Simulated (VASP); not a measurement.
All values below come from PBE GGA, VASP's PBE PAW potentials (set 64) (plane waves; VASP).

VASP ran on this input.

**KPOINTS**
```
Regular mesh
0
Gamma
6 6 1
```

### INCAR
```
SYSTEM = YN(100) slab
PREC = Normal
ENCUT = 450
EDIFF = 1E-6
NELM = 100
ALGO = Normal
LREAL = .FALSE.
LASPH = .TRUE.
ISMEAR = 0
SIGMA = 0.05
GGA = PE
LMAXMIX = 4
LWAVE = .FALSE.
LCHARG = .FALSE.
NELMIN = 4
LDIPOL = .TRUE.
IDIPOL = 3
DIPOL = 0.5 0.5 0.5
LVHAR = .TRUE.
LORBIT = 11
```

**POSCAR**
```
YN(100) slab
1
    3.4683187865     0.0000000000     0.0000000000
    0.0000000000     3.4683187865     0.0000000000
    0.0000000000     0.0000000000    24.8865580894
Y N
4 4
Direct
  0.0000000000   0.5000000000   0.3547986511
  0.5000000000   0.0000000000   0.4506048962
  1.0000000000   0.5000000000   0.5493951038
  0.5000000000   0.0000000000   0.6452013489
  1.0000000000   0.5000000000   0.4495028159
  0.5000000000   0.0000000000   0.3564734054
  0.0000000000   0.5000000000   0.6435265946
  0.5000000000   0.0000000000   0.5504971841
```

POTCAR, in this order: Y_sv N (PBE.64 set). Program: vasp_std. Read from the step before: WAVECAR.

What VASP printed:

### OSZICAR
```
       N       E                     dE             d eps       ncg     rms          rms(c)
DAV:   1    -0.714367031306E+02   -0.71437E+02   -0.72009E-05   864   0.633E-02    0.224E-02
DAV:   2    -0.714366931533E+02    0.99773E-05   -0.25011E-05   912   0.393E-02    0.958E-03
DAV:   3    -0.714366925036E+02    0.64977E-06   -0.13990E-05   874   0.216E-02    0.591E-03
DAV:   4    -0.714366926226E+02   -0.11904E-06   -0.23501E-06   652   0.983E-03
   1 F= -.71436693E+02 E0= -.71436692E+02  d E =-.992772E-06
```

### OUTCAR
```
------------------------ aborting loop because EDIFF is reached ----------------------------------------
  FORCE on cell =-STRESS in cart. coord.  units (eV):
  Direction    XX          YY          ZZ          XY          YZ          ZX
  --------------------------------------------------------------------------------------
  Total       -3.9500951     -3.9500951     -0.4561650      0.0000000      0.0000000      0.0000000
  in kB      -21.1405011    -21.1405011     -2.4413480      0.0000000      0.0000000      0.0000000
  external PRESSURE =     -14.9074501 kB  Pullay stress =       0.0000000 kB
  volume of cell :      299.37
      direct lattice vectors                 reciprocal lattice vectors
     3.468318786  0.000000000  0.000000000     0.288324131  0.000000000  0.000000000
     0.000000000  3.468318786  0.000000000     0.000000000  0.288324131  0.000000000
     0.000000000  0.000000000 24.886558089     0.000000000  0.000000000  0.040182334
 POSITION                                       TOTAL-FORCE (eV/Angst)
 -----------------------------------------------------------------------------------
      0.00000      1.73416      8.82972         0.000000      0.000000     -0.008711
      1.73416      0.00000     11.21400        -0.000000      0.000000      0.000324
      0.00000      1.73416     13.67255         0.000000      0.000000     -0.000324
      1.73416      0.00000     16.05684        -0.000000      0.000000      0.008711
      0.00000      1.73416     11.18658        -0.000000      0.000000      0.003462
      1.73416      0.00000      8.87140        -0.000000      0.000000     -0.001721
      0.00000      1.73416     16.01516         0.000000      0.000000      0.001721
      1.73416      0.00000     13.69998         0.000000      0.000000     -0.003462
 -----------------------------------------------------------------------------------
    total drift:                                0.000000      0.000000      0.000000
  FREE ENERGIE OF THE ION-ELECTRON SYSTEM (eV)
  ---------------------------------------------------
  free  energy   TOTEN  =       -71.4366926226 eV

  energy  without entropy=      -71.4366916298  energy(sigma->0) =      -71.43669213

 total charge

# of ion       s       p       d       f       tot
--------------------------------------------------
    1        2.188   6.431   1.024   0.080   9.723
    2        2.195   6.544   1.076   0.097   9.911
    3        2.195   6.544   1.076   0.097   9.911
    4        2.188   6.431   1.024   0.080   9.723
    5        1.250   2.402   0.000   0.000   3.652
    6        1.254   2.363   0.000   0.000   3.617
    7        1.254   2.363   0.000   0.000   3.617
    8        1.250   2.402   0.000   0.000   3.652
--------------------------------------------------
tot         13.772  35.479   4.200   0.354  53.805
```
(Selected blocks of OUTCAR.)

At this cut-off the stress carries a Pulay error, which pulls relaxed volumes low.

The cell is a thin slab with vacuum, built from YN (rock salt): (100) face.
